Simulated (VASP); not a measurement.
# Se35Br in VASP: single point with LDA

Aim: the single point of Se35Br with LDA.

All numbers are computed with VASP 6.6.1; they aren't measurements. Logs are shortened: lines on timing, memory, paths and dates and some standing lists are left out, and cuts for length are marked.

### Step 1. The cell of the first run

The cell holds a disordered packing, 36 atoms: a = 10.316 Å, b = 10.316 Å, c = 10.316 Å, α = 90.00°, β = 90.00°, γ = 90.00°.

### Step 2. Single point, LDA

INCAR reads:

```
PREC = Accurate
ENCUT = 520
EDIFF = 1E-6
ISMEAR = -1
SIGMA = 0.03
LREAL = Auto
LASPH = T
NELM = 60
ALGO = Normal
ISIF = 2
LWAVE = F
LCHARG = F
NBANDS = 132
KPAR = 2
NCORE = 2
```

KPOINTS reads:

```
Automatic mesh
0
Gamma
  2 2 2
```

POSCAR reads:

```
Se35Br
1.0
   10.3162132377      0.0000000000      0.0000000000
    0.0000000000     10.3162132377      0.0000000000
    0.0000000000      0.0000000000     10.3162132377
Se Br
35 1
Direct
    0.0277568350      0.2103157880      1.0151079351
    0.5728868325     -0.0201373761      0.6883448066
    0.5010685871      0.3003350941      0.8694672997
   -0.0413783124      0.2572017894      0.4362507956
    0.3537612465      0.5458966840      0.6926483657
    0.4876105456      0.0803589764     -0.0396925810
    0.8489041060      0.4233273031      0.3361000226
    0.4427733864      0.5223388023      0.3216136617
    0.7423797333      0.1236002180      0.7365068010
    0.2749755745      0.6378311967      0.8916887672
    0.5890472035      0.7335011534      0.4170806993
    0.7710555002      0.9229408245      0.1615660160
    0.1644048263      0.9449064142      0.0964938803
    0.2541699083      0.7579279672      0.1904701149
    0.6738684257      0.9363143567      0.4813341759
    0.8127916598      0.2640227432      1.0645147850
    0.5909464135      0.7255003615      0.9164298549
    0.3255519099      0.2135540464      0.2231329353
    0.2827658800      0.9893776737     -0.0951711499
    0.3084953681      0.3248183190      0.7492758796
    0.7387876520      0.5253384539      0.5124412319
    0.1480407025      0.3789856855      0.4943810487
    0.9113249054      0.6652002376      0.8538908921
    0.9003307413      1.0006403664      0.8423270236
    0.5012732219      0.4220977026      0.1082663686
    0.0827599637      0.5209966025      0.9113863024
    0.6777539037      0.5367271208      1.0164966908
    0.9578757809      0.7254023557      0.6449353296
    0.3821290403      0.8605006173      0.3772918860
    0.5382985425      0.4040508183      0.4894653102
    0.0599316080      0.9302263281      0.6889229606
    0.7398951917      0.1296117290      0.2397159524
    0.1741985454      0.3533324837      0.1330706184
    0.3007769285      0.8242752924      0.5814552902
    0.5584968820      0.8450095583      1.1041821426
    1.3067160753      0.2257804251      0.4608192058
```

Potentials or basis: VASP PAW LDA potentials, release 64 (Se, Br).

The run is started by

```
> cat potpaw_LDA.64/Se/POTCAR potpaw_LDA.64/Br/POTCAR > POTCAR
> mpirun -np 4 vasp_std > vasp.out
```

OUTCAR:

```text
PREC = Accurate
   ENCUT = 520
   EDIFF = 1E-6
   ISMEAR = -1
   LREAL = Auto
   LASPH = T
   NELM = 60
   ISIF = 2

 ion  position               nearest neighbor table
   1  0.028  0.210  0.015-  16 2.34  33 2.44
   2  0.573  0.980  0.688-   9 2.35  15 2.42
   3  0.501  0.300  0.869-  20 2.36   6 2.46  25 2.77
   4  0.959  0.257  0.436-   7 2.30  22 2.40
   5  0.354  0.546  0.693-  20 2.40  10 2.40
   6  0.488  0.080  0.960-  19 2.38   3 2.46
   7  0.849  0.423  0.336-   4 2.30  21 2.39
   8  0.443  0.522  0.322-  30 2.34  25 2.51
   9  0.742  0.124  0.737-  24 2.34   2 2.35
[... 13 lines left out ...]
  23  0.911  0.665  0.854-  28 2.29  26 2.39
  24  0.900  0.001  0.842-   9 2.34  31 2.40
  25  0.501  0.422  0.108-  27 2.37   8 2.51   3 2.77
  26  0.083  0.521  0.911-  10 2.33  23 2.39
  27  0.678  0.537  0.016-  25 2.37  17 2.38
  28  0.958  0.725  0.645-  23 2.29  31 2.40
  29  0.382  0.861  0.377-  34 2.30  11 2.54  14 2.56
  30  0.538  0.404  0.489-   8 2.34  21 2.43
  31  0.060  0.930  0.689-  24 2.40  28 2.40
  32  0.740  0.130  0.240-  12 2.30  16 2.40
  33  0.174  0.353  0.133-  18 2.32   1 2.44
  34  0.301  0.824  0.581-  29 2.30
  35  0.558  0.845  0.104-  17 2.32  12 2.41
  36  0.307  0.226  0.461-  22 2.30  18 2.46

  LATTYP: Found a simple cubic cell.
 ALAT       =    10.3162132377

  Lattice vectors:

 A1 = (  10.3162132377,   0.0000000000,   0.0000000000)
 A2 = (   0.0000000000,  10.3162132377,   0.0000000000)
 A3 = (   0.0000000000,   0.0000000000,  10.3162132377)

Analysis of symmetry for initial positions (statically):
=====================================================================
 Subroutine PRICEL returns:
 Original cell was already a primitive cell.

 Routine SETGRP: Setting up the symmetry group for a
 simple cubic supercell.

 Subroutine GETGRP returns: Found  1 space group operations
 (whereof  1 operations were pure point group operations)
 out of a pool of 48 trial point group operations.

The static configuration has the point symmetry C_1 .

Analysis of symmetry for dynamics (positions and initial velocities):
=====================================================================
 Subroutine PRICEL returns:
 Original cell was already a primitive cell.

 Routine SETGRP: Setting up the symmetry group for a
 simple cubic supercell.

 Subroutine GETGRP returns: Found  1 space group operations
 (whereof  1 operations were pure point group operations)
 out of a pool of 48 trial point group operations.

The dynamic configuration has the point symmetry C_1 .

 Subroutine INISYM returns: Found  1 space group operations
 (whereof  1 operations are pure point group operations),
 and found     1 'primitive' translations

----------------------------------------------------------------------------------------

                                     Primitive cell

  volume of cell :    1097.8953

  direct lattice vectors                    reciprocal lattice vectors
    10.316213238  0.000000000  0.000000000     0.096934794  0.000000000  0.000000000
     0.000000000 10.316213238  0.000000000     0.000000000  0.096934794  0.000000000
     0.000000000  0.000000000 10.316213238     0.000000000  0.000000000  0.096934794

  length of vectors
    10.316213238 10.316213238 10.316213238     0.096934794  0.096934794  0.096934794

  position of ions in fractional coordinates (direct lattice)
     0.027756835  0.210315788  0.015107935
     0.572886833  0.979862624  0.688344807
     0.501068587  0.300335094  0.869467300
     0.958621688  0.257201789  0.436250796
     0.353761246  0.545896684  0.692648366
     0.487610546  0.080358976  0.960307419
[... 28 lines left out ...]
     0.558496882  0.845009558  0.104182143
     0.306716075  0.225780425  0.460819206

  ion indices of the primitive-cell ions
   primitive index   ion index
                 1           1
                 2           2
                 3           3
                 4           4
                 5           5
                 6           6
[... 28 lines left out ...]
                35          35
                36          36

----------------------------------------------------------------------------------------

 KPOINTS: Automatic mesh

Automatic generation of k-mesh.
 Grid dimensions read from file:
 generate k-points for:    2    2    2

 Generating k-lattice:

  Cartesian coordinates                     Fractional coordinates (reciprocal lattice)
     0.048467397  0.000000000  0.000000000     0.500000000  0.000000000  0.000000000
     0.000000000  0.048467397  0.000000000     0.000000000  0.500000000  0.000000000
     0.000000000  0.000000000  0.048467397     0.000000000  0.000000000  0.500000000

  Length of vectors
     0.048467397  0.048467397  0.048467397

  Shift w.r.t. Gamma in fractional coordinates (k-lattice)
     0.000000000  0.000000000  0.000000000

 Subroutine IBZKPT returns following result:
 ===========================================

 Found      8 irreducible k-points:

 Following reciprocal coordinates:
            Coordinates               Weight
  0.000000  0.000000  0.000000      1.000000
  0.500000  0.000000  0.000000      1.000000
  0.000000  0.500000  0.000000      1.000000
  0.000000  0.000000  0.500000      1.000000
  0.500000  0.500000  0.000000      1.000000
  0.000000  0.500000  0.500000      1.000000
  0.500000  0.000000  0.500000      1.000000
  0.500000  0.500000  0.500000      1.000000
   k-points           NKPTS =      8   k-points in BZ     NKDIM =      8   number of bands    NBANDS=    132
   number of dos      NEDOS =    301   number of ions     NIONS =     36
   total plane-waves  NPLWV = 512000
   dimension x,y,z NGX =    80 NGY =   80 NGZ =   80
   dimension x,y,z NGXF=   160 NGYF=  160 NGZF=  160
   ions per type =              35   1
   NGX,Y,Z   is equivalent  to a cutoff of  12.89, 12.89, 12.89 a.u.
   NGXF,Y,Z  is equivalent  to a cutoff of  25.78, 25.78, 25.78 a.u.
 SYSTEM =  unknown system
   PREC   = accura    normal or accurate (medium, high low for compatibility)
   ISTART =      0    job   : 0-new  1-cont  2-samecut
   ICHARG =      2    charge: 1-file 2-atom 10-const
   ISPIN  =      1    spin polarized calculation?
   LNONCOLLINEAR =      F non collinear calculations
   LSORBIT =      F    spin-orbit coupling
   LASPH  =      T    aspherical Exc in radial PAW
   ENCUT  =  520.0 eV  38.22 Ry    6.18 a.u.  19.18 19.18 19.18*2*pi/ulx,y,z
   NELM   =     60;   NELMIN=  2; NELMDL= -5     # of ELM steps
   EDIFF  = 0.1E-05   stopping-criterion for ELM
   LREAL  =      T    real-space projection
   EDIFFG = 0.1E-04   stopping-criterion for IOM
   NSW    =      0    number of steps for IOM
   IBRION =     -1    ionic relax: 0-MD 1-quasi-New 2-CG
   NFREE  =      0    steps in history (QN), initial steepest desc. (CG)
   ISIF   =      2    stress and relaxation
   ISYM   =      2    0-nonsym 1-usesym 2-fastsym
   POTIM  = 0.5000    time-step for ionic-motion
   TEBEG  =    0.0;   TEEND  =   0.0 temperature during run
   PSTRESS=    0.0 pullay stress
   NELECT =     217.0000    total number of electrons
   NUPDOWN=      -1.0000    fix difference up-down
   EMIN   =  10.00;   EMAX   =-10.00  energy-range for DOS
   EFERMI =   0.00;   METHOD = LEGACY
   ISMEAR =    -1;   SIGMA  =   0.03  broadening in eV -4-tet -1-fermi 0-gaus
   EFERMI_NEDOS =   21; number of points for ismear=-14 and -15
   IALGO  =     38    algorithm
   IMIX   =      4    mixing-type and parameters
     AMIX     =   0.40;   BMIX     =  1.00
     AMIX_MAG =   1.60;   BMIX_MAG =  1.00
  volume/ion in A,a.u.               =      30.50       205.80
  Fermi-wavevector in a.u.,A,eV,Ry     =   0.953618  1.802077 12.372965  0.909387
  Thomas-Fermi vector in A             =   2.082290
   LORBIT       =      0    0 simple, 1 ext, 2 COOP (PROOUT), +10 PAW based schemes
   GGA     = CA    functional components
   LHFCALC =     F    Hartree Fock is set to
   AEXX    =    0.0000 exact exchange contribution
   IVDW    =     0    specifies the selected vdW correction
   LEPSILON=     F    determine dielectric tensor
   LRPA    =     F    only Hartree local field effects (RPA)
 non-spin polarized calculation
  energy-cutoff  :      520.00
  volume of cell :     1097.90
 maximum number of plane-waves:     29664
 NGX is ok and might be reduce to    80
   NGX = 39   NGY = 39   NGZ = 39

 number of electron     217.0000000 magnetization

 Free energy of the ion-electron system (eV)
  ---------------------------------------------------
  ext. energy  EPLUGINS =         0.00000000
  ---------------------------------------------------
  free energy    TOTEN  =      -139.82415975 eV

  energy without entropy =     -139.78051640  energy(sigma->0) =     -139.80233808

 E-fermi :   2.5184     XC(G=0):  -8.5254

 val. band max:        2.5175988267   @ k =   0.0000   0.5000   0.0000
 cond. band min:       2.5335975074   @ k =   0.5000   0.5000   0.5000
 fundamental gap:      0.0159986807
 Fermi energy:         2.5184302750

 k-point     1 :       0.0000    0.0000    0.0000
  band No.  band energies     occupation
      1     -15.5955      2.00000
      2     -14.0986      2.00000
      3     -13.7700      2.00000
      4     -13.6883      2.00000
      5     -13.5804      2.00000
      6     -13.5295      2.00000
[... 112 lines left out ...]
    119       3.4905      0.00000
    120       3.5169      0.00000

 k-point     2 :       0.5000    0.0000    0.0000
  band No.  band energies     occupation
      1     -15.5931      2.00000
      2     -14.0676      2.00000
      3     -13.8052      2.00000
      4     -13.7750      2.00000
      5     -13.6058      2.00000
      6     -13.4875      2.00000
[... 734 lines left out ...]
      3     -13.9025      2.00000
      4     -13.7584      2.00000
      5     -13.6507      2.00000
      6     -13.5569      2.00000
[... 112 lines left out ...]
    119       3.4882      0.00000
    120       3.5601      0.00000
 [bands above 120 left out]

------------------------ aborting loop because EDIFF is reached ----------------------------------------

  FORCE on cell =-STRESS in cart. coord.  units (eV):
  Direction    XX          YY          ZZ          XY          YZ          ZX
  --------------------------------------------------------------------------------------
  -------------------------------------------------------------------------------------
  Total        0.2684045      1.3112830      0.4558674     -2.3033350      2.2455541     -0.8387761
  in kB        0.3916872      1.9135776      0.6652551     -3.3612960      3.2769753     -1.2240402
  external PRESSURE =       0.9901733 kB  Pullay stress =       0.0000000 kB

 VOLUME and BASIS-vectors are now :
 -----------------------------------------------------------------------------
  energy-cutoff  :      520.00
  volume of cell :     1097.90
      direct lattice vectors                 reciprocal lattice vectors
    10.316213238  0.000000000  0.000000000     0.096934794  0.000000000  0.000000000
     0.000000000 10.316213238  0.000000000     0.000000000  0.096934794  0.000000000
     0.000000000  0.000000000 10.316213238     0.000000000  0.000000000  0.096934794

 POSITION                                       TOTAL-FORCE (eV/Angst)
 -----------------------------------------------------------------------------------
      0.28635      2.16966      0.15586         0.011129     -0.084423     -0.069741
      5.91002     10.10847      7.10111        -0.063797      0.017036      0.003834
      5.16913      3.09832      8.96961         0.013127      0.044315     -0.050394
      9.88935      2.65335      4.50046         0.190568      0.023260      0.120739
      3.64948      5.63159      7.14551        -0.031095      0.021030     -0.140517
      5.03029      0.82900      9.90674        -0.028008      0.061086      0.125677
[... 28 lines left out ...]
      5.76157      8.71730      1.07477        -0.154021     -0.025145      0.035106
      3.16415      2.32920      4.75391         0.972541     -1.367908      0.609996
 -----------------------------------------------------------------------------------
    total drift:                               -0.004583     -0.004667     -0.027316

  FREE ENERGIE OF THE ION-ELECTRON SYSTEM (eV)
  ---------------------------------------------------
  free  energy   TOTEN  =      -139.8241597501 eV

  energy  without entropy=     -139.7805164043  energy(sigma->0) =     -139.80233808
```

Run time: 9.1 min. Hardware: 4 MPI ranks of Intel Xeon Platinum 8375C at 2.90GHz (Ice Lake), shared host; peak memory 0.67 GiB.

What came out:

```
Free energy            : -139.8242 eV
Pressure               : 0.1 GPa
Largest force          : 1.995 eV/Å
Band gap on the k mesh : zero (an odd number of electrons rules out a gap without spin polarisation)
```

Forces on the atoms (eV/Å):
```
Se   0.011 -0.084 -0.070
Se  -0.064  0.017  0.004
Se   0.013  0.044 -0.050
Se   0.191  0.023  0.121
Se  -0.031  0.021 -0.141
Se  -0.028  0.061  0.126
Se  -0.018  0.050 -0.146
Se  -0.096 -0.026  0.012
Se  -0.033  0.044 -0.002
Se  -0.008  0.074  0.126
Se  -0.080  0.181 -0.021
Se   0.165 -0.028  0.006
Se  -0.120 -0.041  0.113
Se  -0.029 -0.034 -0.153
Se   0.141 -0.049 -0.008
Se  -0.026  0.099 -0.045
Se  -0.023  0.050 -0.084
Se   0.168 -0.127 -1.349
Se   0.040 -0.042 -0.184
Se   0.033 -0.005  0.166
Se  -0.202 -0.171  0.084
Se  -1.545  1.168  0.478
Se  -0.080  0.024  0.052
Se   0.031  0.013  0.043
Se  -0.023 -0.045 -0.046
Se   0.060 -0.059  0.026
Se   0.044 -0.051  0.022
Se  -0.020 -0.049 -0.117
Se   0.025 -0.017 -0.047
Se   0.577  0.328  0.084
Se   0.051  0.016  0.018
Se  -0.021  0.013  0.083
Se   0.102 -0.036  0.024
Se  -0.024  0.030  0.227
Se  -0.154 -0.025  0.035
Br   0.973 -1.368  0.610
```

Stress tensor (GPa, compression positive):
```
 0.04 -0.34 -0.12
-0.34  0.19  0.33
-0.12  0.33  0.07
```

Levels at points of the mesh, in eV from the Fermi level:
```
           k point  band 106  band 107  band 108  band 109  band 110  band 111
(0.00, 0.00, 0.00)     -1.03     -0.95     -0.91      0.07      0.12      0.21
(0.50, 0.00, 0.00)     -0.97     -0.88     -0.71     -0.07      0.03      0.12
(0.00, 0.50, 0.00)     -0.96     -0.89     -0.78      0.00      0.06      0.27
(0.00, 0.00, 0.50)     -0.97     -0.93     -0.71      0.09      0.13      0.26
(0.50, 0.50, 0.00)     -1.00     -0.92     -0.78     -0.02      0.12      0.19
(0.00, 0.50, 0.50)     -1.00     -0.95     -0.62     -0.02      0.10      0.28
(0.50, 0.00, 0.50)     -1.11     -0.94     -0.69      0.05      0.07      0.24
(0.50, 0.50, 0.50)     -1.07     -0.99     -0.73      0.02      0.12      0.25
```

Caveat: an odd number of electrons without spin polarisation forces a metal; a magnetic or distorted state may lie lower.
